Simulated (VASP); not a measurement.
A convergence study with VASP on MoSi₂ (MoSi2 type): a few settings are varied, all else stays as given below, so the limit is that of these other settings. The cell's lengths are 1 % over those of the tabulated start and one atom is moved, so it is off equilibrium.

```
CELL_PARAMETERS angstrom
     -1.62105     1.62105     3.96425
      1.62105    -1.62105     3.96425
      1.62105     1.62105    -3.96425
ATOMIC_POSITIONS crystal
  Si 0.66500 0.66500 0.00000
  Si 0.33500 0.33500 0.00000
  Mo 0.00000 0.01869 0.01869
```

Computed with PBE GGA, VASP's PBE PAW potentials (set 64) (plane waves; VASP). The last row used: ADDGRID = .TRUE., 500 eV cut-off, 15×15×15 Γ-centred mesh, first-order Methfessel-Paxton smearing of 0.10 eV, potentials Si Mo_sv.

| setting | E (eV/atom) | pressure (GPa) | largest force (eV/Å) | plane waves |
|---|---|---|---|---|
| ADDGRID = unset, ENCUT = 200, PREC = Low | -7.6336 | -32.73 | 0.482 | 279 |
| ADDGRID = unset, ENCUT = 200, PREC = Normal | -7.6337 | -32.74 | 0.482 | 279 |
| ADDGRID = .TRUE., ENCUT = 200, PREC = Normal | -7.6337 | -32.74 | 0.483 | 279 |
| ADDGRID = .TRUE., ENCUT = 200, PREC = Accurate | -7.6358 | -32.87 | 0.483 | 279 |
| ADDGRID = unset, ENCUT = 300, PREC = Low | -7.7393 | -4.38 | 0.511 | 511 |
| ADDGRID = unset, ENCUT = 300, PREC = Normal | -7.7394 | -4.38 | 0.511 | 511 |
| ADDGRID = .TRUE., ENCUT = 300, PREC = Normal | -7.7394 | -4.38 | 0.512 | 511 |
| ADDGRID = .TRUE., ENCUT = 300, PREC = Accurate | -7.7393 | -4.38 | 0.512 | 511 |
| ADDGRID = unset, ENCUT = 400, PREC = Low | -7.7436 | -4.47 | 0.509 | 779 |
| ADDGRID = unset, ENCUT = 400, PREC = Normal | -7.7437 | -4.47 | 0.509 | 779 |
| ADDGRID = .TRUE., ENCUT = 400, PREC = Normal | -7.7437 | -4.47 | 0.509 | 779 |
| ADDGRID = .TRUE., ENCUT = 400, PREC = Accurate | -7.7437 | -4.47 | 0.509 | 779 |
| ADDGRID = unset, ENCUT = 500, PREC = Low | -7.7445 | -4.08 | 0.508 | 1079 |
| ADDGRID = unset, ENCUT = 500, PREC = Normal | -7.7446 | -4.08 | 0.508 | 1079 |
| ADDGRID = .TRUE., ENCUT = 500, PREC = Normal | -7.7446 | -4.08 | 0.508 | 1079 |
| ADDGRID = .TRUE., ENCUT = 500, PREC = Accurate | -7.7446 | -4.08 | 0.508 | 1079 |

Left out are rungs that failed or repeat a setting and relaxations that didn't move; long series are thinned to 24 rows.

The compound is MoSi2 in the MoSi2 type structure. The cell was not relaxed at this level, it is distorted from the ideal structure.
